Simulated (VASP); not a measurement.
# Li (Im-3m) in VASP: further runs

One crystal, Li, is run at these levels: r2SCAN; tasks: single point.

All numbers are computed with VASP 6.6.1; they aren't measurements. Logs are shortened: lines on timing, memory, paths and dates and some standing lists are left out, and cuts for length are marked.

### Step 1. Starting point

Symmetry: Im-3m, No. 229, cubic system. The conventional cell has a = 3.476 Å, b = 3.476 Å, c = 3.476 Å, α = 90.00°, β = 90.00°, γ = 90.00°. Around Li (site symmetry m-3m) lie 8 Li at 3.01 Å.

### Step 2. Single point, r2SCAN

POSCAR reads:

```
Li
1.0
   -1.7379403969      1.7379403969      1.7379403969
    1.7379403969     -1.7379403969      1.7379403969
    1.7379403969      1.7379403969     -1.7379403969
Li
1
Direct
    0.0000000000      0.0000000000      0.0000000000
```

INCAR.step1 reads:

```
PREC = Accurate
ENCUT = 520
ISMEAR = 1
SIGMA = 0.3
LREAL = F
LASPH = T
NELM = 60
NBANDS = 8
GGA = PE
ALGO = Normal
EDIFF = 1E-4
LWAVE = T
LCHARG = F
```

INCAR.step2 reads:

```
PREC = Accurate
ENCUT = 520
EDIFF = 1E-7
ISMEAR = 1
SIGMA = 0.3
LREAL = F
LASPH = T
NELM = 60
ALGO = Normal
ISIF = 2
LWAVE = F
LCHARG = F
METAGGA = R2SCAN
LMIXTAU = T
NBANDS = 8
ISTART = 1
```

KPOINTS reads:

```
Automatic mesh
0
Gamma
  13 13 13
```

Potentials or basis: VASP PAW PBE potentials, release 64 (Li_sv).

Run with:

```sh
$ cat potpaw_PBE.64/Li_sv/POTCAR > POTCAR
$ cp INCAR.step1 INCAR
$ mpirun -np 1 vasp_std > vasp.out
$ cp INCAR.step2 INCAR
$ mpirun -np 1 vasp_std > vasp.out
```

OUTCAR:

```text
PREC = Accurate
   ENCUT = 520
   EDIFF = 1E-7
   ISMEAR = 1
   LREAL = F
   LASPH = T
   NELM = 60
   ISIF = 2
   METAGGA = R2SCAN
   ISTART = 1

 ion  position               nearest neighbor table
   1  0.000  0.000  0.000-

  LATTYP: Found a body centered cubic cell.
 ALAT       =     3.4758807938

  Lattice vectors:

 A1 = (  -1.7379403969,   1.7379403969,   1.7379403969)
 A2 = (   1.7379403969,  -1.7379403969,   1.7379403969)
 A3 = (   1.7379403969,   1.7379403969,  -1.7379403969)

Analysis of symmetry for initial positions (statically):
=====================================================================
 Subroutine PRICEL returns:
 Original cell was already a primitive cell.

 Routine SETGRP: Setting up the symmetry group for a
 body centered cubic supercell.

 Subroutine GETGRP returns: Found 48 space group operations
 (whereof 48 operations were pure point group operations)
 out of a pool of 48 trial point group operations.

The static configuration has the point symmetry O_h .

Analysis of symmetry for dynamics (positions and initial velocities):
=====================================================================
 Subroutine PRICEL returns:
 Original cell was already a primitive cell.

 Routine SETGRP: Setting up the symmetry group for a
 body centered cubic supercell.

 Subroutine GETGRP returns: Found 48 space group operations
 (whereof 48 operations were pure point group operations)
 out of a pool of 48 trial point group operations.

The dynamic configuration has the point symmetry O_h .

 Subroutine INISYM returns: Found 48 space group operations
 (whereof 48 operations are pure point group operations),
 and found     1 'primitive' translations

----------------------------------------------------------------------------------------

                                     Primitive cell

  volume of cell :      20.9974

  direct lattice vectors                    reciprocal lattice vectors
    -1.737940397  1.737940397  1.737940397     0.000000000  0.287696863  0.287696863
     1.737940397 -1.737940397  1.737940397     0.287696863  0.000000000  0.287696863
     1.737940397  1.737940397 -1.737940397     0.287696863  0.287696863  0.000000000

  length of vectors
     3.010201068  3.010201068  3.010201068     0.406864805  0.406864805  0.406864805

  position of ions in fractional coordinates (direct lattice)
[... 77 lines left out ...]
   EDIFF  = 0.1E-06   stopping-criterion for ELM
   LREAL  =      F    real-space projection
   EDIFFG = 0.1E-05   stopping-criterion for IOM
   NSW    =      0    number of steps for IOM
   IBRION =     -1    ionic relax: 0-MD 1-quasi-New 2-CG
   NFREE  =      0    steps in history (QN), initial steepest desc. (CG)
   ISIF   =      2    stress and relaxation
   ISYM   =      2    0-nonsym 1-usesym 2-fastsym
   POTIM  = 0.5000    time-step for ionic-motion
   TEBEG  =    0.0;   TEEND  =   0.0 temperature during run
   PSTRESS=    0.0 pullay stress
   NELECT =       3.0000    total number of electrons
   NUPDOWN=      -1.0000    fix difference up-down
   EMIN   =  10.00;   EMAX   =-10.00  energy-range for DOS
   EFERMI =   0.00;   METHOD = LEGACY
   ISMEAR =     1;   SIGMA  =   0.30  broadening in eV -4-tet -1-fermi 0-gaus
   EFERMI_NEDOS =   21; number of points for ismear=-14 and -15
   IALGO  =     38    algorithm
   IMIX   =      4    mixing-type and parameters
     AMIX     =   0.40;   BMIX     =  1.00
     AMIX_MAG =   1.60;   BMIX_MAG =  1.00
  volume/ion in A,a.u.               =      21.00       141.70
  Fermi-wavevector in a.u.,A,eV,Ry     =   0.855842  1.617307  9.965804  0.732466
  Thomas-Fermi vector in A             =   1.972653
   LORBIT       =      0    0 simple, 1 ext, 2 COOP (PROOUT), +10 PAW based schemes
   METAGGA = R2SCAN    functional components
   LHFCALC =     F    Hartree Fock is set to
   AEXX    =    0.0000 exact exchange contribution
   IVDW    =     0    specifies the selected vdW correction
   LEPSILON=     F    determine dielectric tensor
   LRPA    =     F    only Hartree local field effects (RPA)
 non-spin polarized calculation
 Methfessel and Paxton  Order N= 1 SIGMA  =   0.30
  energy-cutoff  :      520.00
  volume of cell :       21.00
 maximum number of plane-waves:       577
   NGX = 11   NGY = 11   NGZ = 11

 number of electron       2.9999991 magnetization

 Free energy of the ion-electron system (eV)
  ---------------------------------------------------
  ext. energy  EPLUGINS =         0.00000000
  ---------------------------------------------------
  free energy    TOTEN  =        -2.38203985 eV

  energy without entropy =       -2.38277947  energy(sigma->0) =       -2.38228639

 E-fermi :   0.6057     XC(G=0):  -7.3561

 val. band max:        0.5718758132   @ k =  -0.3846   0.4615   0.0769
 cond. band min:       0.6333015405   @ k =   0.4615   0.0000   0.0000
 fundamental gap:      0.0614257272
 Fermi energy:         0.6057294562

 k-point     1 :       0.0000    0.0000    0.0000
  band No.  band energies     occupation
      1     -47.6123      2.00000
      2      -3.2687      2.00000
      3      16.4761      0.00000
      4      16.4777      0.00000
      5      16.4777      0.00000
      6      20.6323      0.00000
      7      20.6326      0.00000
      8      20.6326      0.00000
[... 243 lines left out ...]
 k-point    24 :       0.2308    0.0769    0.0769
  band No.  band energies     occupation
      1     -47.5994      2.00000
      2      -1.1121      2.00000
      3       8.0065      0.00000
      4      11.1544      0.00000
      5      11.8681      0.00000
      6      18.8655      0.00000
      7      19.5980      0.00000
      8      22.6086      0.00000

 [... further k-points ...]

------------------------ aborting loop because EDIFF is reached ----------------------------------------

  FORCE on cell =-STRESS in cart. coord.  units (eV):
  Direction    XX          YY          ZZ          XY          YZ          ZX
  --------------------------------------------------------------------------------------
  -------------------------------------------------------------------------------------
  Total       -0.0284927     -0.0284927     -0.0284927      0.0000000      0.0000000      0.0000000
  in kB       -2.1740996     -2.1740996     -2.1740996      0.0000000      0.0000000      0.0000000
  external PRESSURE =      -2.1740996 kB  Pullay stress =       0.0000000 kB

 VOLUME and BASIS-vectors are now :
 -----------------------------------------------------------------------------
  energy-cutoff  :      520.00
  volume of cell :       21.00
      direct lattice vectors                 reciprocal lattice vectors
    -1.737940397  1.737940397  1.737940397     0.000000000  0.287696863  0.287696863
     1.737940397 -1.737940397  1.737940397     0.287696863  0.000000000  0.287696863
     1.737940397  1.737940397 -1.737940397     0.287696863  0.287696863  0.000000000

 POSITION                                       TOTAL-FORCE (eV/Angst)
 -----------------------------------------------------------------------------------
      0.00000      0.00000      0.00000         0.000000      0.000000      0.000000
 -----------------------------------------------------------------------------------
    total drift:                                0.000000      0.000000     -0.000000

  FREE ENERGIE OF THE ION-ELECTRON SYSTEM (eV)
  ---------------------------------------------------
  free  energy   TOTEN  =        -2.3820398506 eV

  energy  without entropy=       -2.3827794673  energy(sigma->0) =       -2.38228639
```

OUTCAR.step1:

```text
PREC = Accurate
   ENCUT = 520
   ISMEAR = 1
   LREAL = F
   LASPH = T
[... 480 lines left out ...]

 POSITION                                       TOTAL-FORCE (eV/Angst)
 -----------------------------------------------------------------------------------
      0.00000      0.00000      0.00000         0.000000      0.000000      0.000000
 -----------------------------------------------------------------------------------
    total drift:                                0.000000      0.000000      0.000000

  FREE ENERGIE OF THE ION-ELECTRON SYSTEM (eV)
  ---------------------------------------------------
  free  energy   TOTEN  =        -1.9041270302 eV

  energy  without entropy=       -1.9049620468  energy(sigma->0) =       -1.90440537
```

OSZICAR.step1:

```text
N       E                     dE             d eps       ncg     rms          rms(c)
DAV:   1    -0.566678062987E-01   -0.56668E-01   -0.70280E+02  1360   0.261E+02
DAV:   2    -0.187531079086E+01   -0.18186E+01   -0.17473E+01  1920   0.344E+01
DAV:   3    -0.190549170107E+01   -0.30181E-01   -0.30122E-01  1600   0.345E+00
DAV:   4    -0.190582158254E+01   -0.32988E-03   -0.32988E-03  1992   0.309E-01
DAV:   5    -0.190582215063E+01   -0.56808E-06   -0.56808E-06  1640   0.118E-02    0.233E-01
DAV:   6    -0.190468285483E+01    0.11393E-02   -0.28478E-04  2160   0.673E-02    0.132E-01
DAV:   7    -0.190412749842E+01    0.55536E-03   -0.66683E-04  2112   0.102E-01    0.273E-02
DAV:   8    -0.190412703021E+01    0.46821E-06   -0.58485E-06   768   0.190E-02
   1 F= -.19041270E+01 E0= -.19044054E+01  d E =0.835017E-03
```

Wall time 32 s (1 thread of Intel Xeon Platinum 8559C (Emerald Rapids), shared host); peak memory 0.13 GiB.

What came out:

```yaml
Free_energy: -2.3820 eV
Band_gap_on_the_k_mesh: none (metal or under the smearing width)
```

Caveat: the cutoff is under 1.25 times the usual one of these potentials, so pressure, stress and relaxed cells hold a basis-set (Pulay) error; the PAW data sets were made with another functional, which shifts forces and pressure a little.

### Step 3. Single point, r2SCAN

POSCAR is that of step 2.

INCAR.step1 reads:

```
PREC = Accurate ; ENCUT = 520
ISMEAR = -1 ; SIGMA = 0.1
LREAL = False ; LASPH = True
NELM = 100 ; NBANDS = 8
GGA = PE ; ALGO = Normal
EDIFF = 1E-4 ; LWAVE = True
LCHARG = False
```

INCAR.step2 reads:

```
PREC = Accurate ; ENCUT = 520
EDIFF = 1E-6 ; ISMEAR = -1
SIGMA = 0.1 ; LREAL = False
LASPH = True ; NELM = 100
ALGO = Normal ; ISIF = 2
LWAVE = False ; LCHARG = False
METAGGA = R2SCAN ; LMIXTAU = True
NBANDS = 8 ; ISTART = 1
```

KPOINTS reads:

```
regular mesh
0
Gamma
  14 14 14
```

Potentials or basis: VASP PAW PBE potentials, release 64 (Li_sv).

Run with:

```sh
$ cat potpaw_PBE.64/Li_sv/POTCAR > POTCAR
$ cp INCAR.step1 INCAR
$ mpirun -np 1 vasp_std > vasp.out
$ cp INCAR.step2 INCAR
$ mpirun -np 1 vasp_std > vasp.out
```

OUTCAR:

```text
PREC = Accurate
   ENCUT = 520
   EDIFF = 1E-6
   ISMEAR = -1
   LREAL = False
   LASPH = True
   NELM = 100
   ISIF = 2
   METAGGA = R2SCAN
   ISTART = 1

 ion  position               nearest neighbor table
   1  0.000  0.000  0.000-

  LATTYP: Found a body centered cubic cell.
 ALAT       =     3.4758807938

  Lattice vectors:

 A1 = (  -1.7379403969,   1.7379403969,   1.7379403969)
 A2 = (   1.7379403969,  -1.7379403969,   1.7379403969)
 A3 = (   1.7379403969,   1.7379403969,  -1.7379403969)

Analysis of symmetry for initial positions (statically):
=====================================================================
 Subroutine PRICEL returns:
 Original cell was already a primitive cell.

 Routine SETGRP: Setting up the symmetry group for a
 body centered cubic supercell.

 Subroutine GETGRP returns: Found 48 space group operations
 (whereof 48 operations were pure point group operations)
 out of a pool of 48 trial point group operations.

The static configuration has the point symmetry O_h .
[... 158 lines left out ...]

 E-fermi :   0.5323     XC(G=0):  -7.3566

 val. band max:        0.5242077350   @ k =   0.2857   0.2143   0.0000
 cond. band min:       0.5561718303   @ k =  -0.3571   0.4286   0.1429
 fundamental gap:      0.0319640953
 Fermi energy:         0.5322874568

 k-point     1 :       0.0000    0.0000    0.0000
  band No.  band energies     occupation
      1     -47.6128      2.00000
      2      -3.2688      2.00000
      3      16.4786      0.00000
      4      16.4802      0.00000
      5      16.4802      0.00000
      6      20.6346      0.00000
      7      20.6348      0.00000
      8      20.6348      0.00000
[... 243 lines left out ...]
 k-point    24 :       0.3571    0.2857    0.0000
  band No.  band energies     occupation
      1     -47.5929      2.00000
      2       2.4407      0.00000
      3       3.5573      0.00000
      4       7.1574      0.00000
      5      11.9636      0.00000
      6      19.9901      0.00000
      7      21.4196      0.00000
      8      21.4354      0.00000

 [... further k-points ...]

------------------------ aborting loop because EDIFF is reached ----------------------------------------

  FORCE on cell =-STRESS in cart. coord.  units (eV):
  Direction    XX          YY          ZZ          XY          YZ          ZX
  --------------------------------------------------------------------------------------
  -------------------------------------------------------------------------------------
  Total       -0.0218264     -0.0218264     -0.0218264      0.0000000      0.0000000     -0.0000000
  in kB       -1.6654350     -1.6654350     -1.6654350      0.0000000      0.0000000     -0.0000000
  external PRESSURE =      -1.6654350 kB  Pullay stress =       0.0000000 kB

 VOLUME and BASIS-vectors are now :
 -----------------------------------------------------------------------------
  energy-cutoff  :      520.00
  volume of cell :       21.00
      direct lattice vectors                 reciprocal lattice vectors
    -1.737940397  1.737940397  1.737940397     0.000000000  0.287696863  0.287696863
     1.737940397 -1.737940397  1.737940397     0.287696863  0.000000000  0.287696863
     1.737940397  1.737940397 -1.737940397     0.287696863  0.287696863  0.000000000

 POSITION                                       TOTAL-FORCE (eV/Angst)
 -----------------------------------------------------------------------------------
      0.00000      0.00000      0.00000         0.000000     -0.000000     -0.000000
 -----------------------------------------------------------------------------------
    total drift:                                0.000000      0.000000     -0.000000

  FREE ENERGIE OF THE ION-ELECTRON SYSTEM (eV)
  ---------------------------------------------------
  free  energy   TOTEN  =        -2.3885251264 eV

  energy  without entropy=       -2.3728235436  energy(sigma->0) =       -2.38067433
```

Wall time 36 s (1 thread of Intel Xeon Platinum 8559C (Emerald Rapids), shared host); peak memory 0.14 GiB.

Results:

```
Free energy            : -2.3885 eV
Band gap on the k mesh : none (metal or under the smearing width)
```

Caveat: the cutoff is under 1.25 times the usual one of these potentials, so pressure, stress and relaxed cells hold a basis-set (Pulay) error; the PAW data sets were made with another functional, which shifts forces and pressure a little.

(Continued in part 2 of 2.)
